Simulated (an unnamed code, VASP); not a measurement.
# NbB8: VASP beside the unnamed code

File INCAR:

```
PREC = Accurate
ENCUT = 600
EDIFF = 1E-6
ISMEAR = 0
SIGMA = 0.1
LREAL = False
LASPH = True
NELM = 100
ALGO = Normal
ISIF = 3
LWAVE = False
LCHARG = False
GGA = PE
IBRION = 2
NSW = 90
EDIFFG = -0.04
```

File KPOINTS:

```
regular mesh
0
Gamma
  6 6 6
```

The input POSCAR:

```
NbB8
1.0
   -2.5223536100      2.5223536100      2.5223536100
    2.5223536100     -2.5223536100      2.5223536100
    2.5223536100      2.5223536100     -2.5223536100
Nb B
1 8
Direct
    0.0000000000      0.0000000000      0.0000000000
    0.6507047800      0.6507047800      0.6507047800
    0.0000000000      0.0000000000      0.3492952200
    0.0000000000      0.3492952200      0.0000000000
    0.3492952200      0.0000000000      0.0000000000
    0.0000000000      0.0000000000      0.6507047800
    0.3492952200      0.3492952200      0.3492952200
    0.0000000000      0.6507047800      0.0000000000
    0.6507047800      0.0000000000      0.0000000000
```

Input for the unnamed code:

```yaml
crystal:
  lattice:
    - [-2.52235361, 2.52235361, 2.52235361]
    - [2.52235361, -2.52235361, 2.52235361]
    - [2.52235361, 2.52235361, -2.52235361]
  atoms:
    - { symbol: Nb, position: [0.0, 0.0, 0.0] }
    - { symbol: B, position: [0.65070478, 0.65070478, 0.65070478] }
    - { symbol: B, position: [0.0, 0.0, 0.34929522] }
    - { symbol: B, position: [0.0, 0.34929522, 0.0] }
    - { symbol: B, position: [0.34929522, 0.0, 0.0] }
    - { symbol: B, position: [0.0, 0.0, 0.65070478] }
    - { symbol: B, position: [0.34929522, 0.34929522, 0.34929522] }
    - { symbol: B, position: [0.0, 0.65070478, 0.0] }
    - { symbol: B, position: [0.65070478, 0.0, 0.0] }
basis:
  ecutwfc: 420
kpoints:
  mp_grid: { grid: [6, 6, 6] }
hamiltonian:
  xc: pbe
scf:
  occupations: { method: gaussian, width: 0.1 }
  lower_state_search: "off"
output:
  forces: true
  stress: true
  eigenvalues: true
relax:
  adjacent_minimum: "off"
  f_tol: 0.04
  max_steps: 70
  cell: { stress_tol: 0.4 }
```

Alike in both runs: task relaxation of cell and atoms; functional PBE; k mesh 6 × 6 × 6; occupations gaussian, width 0.1 eV; no spin polarisation.

|  | VASP | unnamed code |
| --- | --- | --- |
| version | VASP 6.6.1 | unnamed code |
| potentials or method | VASP PAW PBE potentials, release 64 (Nb_sv, B) | scalar-relativistic, plane waves, PAW |
| plane-wave cutoff (eV) | 600 | 420 |
| valence electrons in the cell | 37 | 37 |

|  | VASP | unnamed code | unnamed code less VASP |
| --- | --- | --- | --- |
| gap on the k mesh at the Fermi level, each at its own relaxed structure (eV) | none | none | - |
| relaxed volume (Å³/atom) | 17.16 | 17.27 | +0.106 |
| relaxed cell length with the largest relative difference (Å) | 5.855 | 5.867 | +0.0120 |
| energy change over the relaxation (meV/atom) | -5144 | -5120 | +24.6 |

A gap of «none» marks a metal or a gap that the smearing closes.

Caveats: the volume moved by over 15 %.

Run times:

|  | VASP | unnamed code |
| --- | --- | --- |
| wall time | not given | 22 s |
| run on | 1 core | 1 thread |
| processor | AMD EPYC 9R14 (Zen 4) | Intel Xeon 6975P-C (Granite Rapids) |
| launch command | `mpirun -np 1 vasp_std > vasp.out` | `dft run input.yaml --threads 1 --pin off --max-ram 2048MiB --backend cpu --events-out ev --progress --plain --runs-dir out` |

Each time is that of a single run on a host shared with other jobs, which can slow it. The unnamed code's time covers its whole relaxation, of 14 steps. The unnamed code was a development build. These times show the scale of the cost.
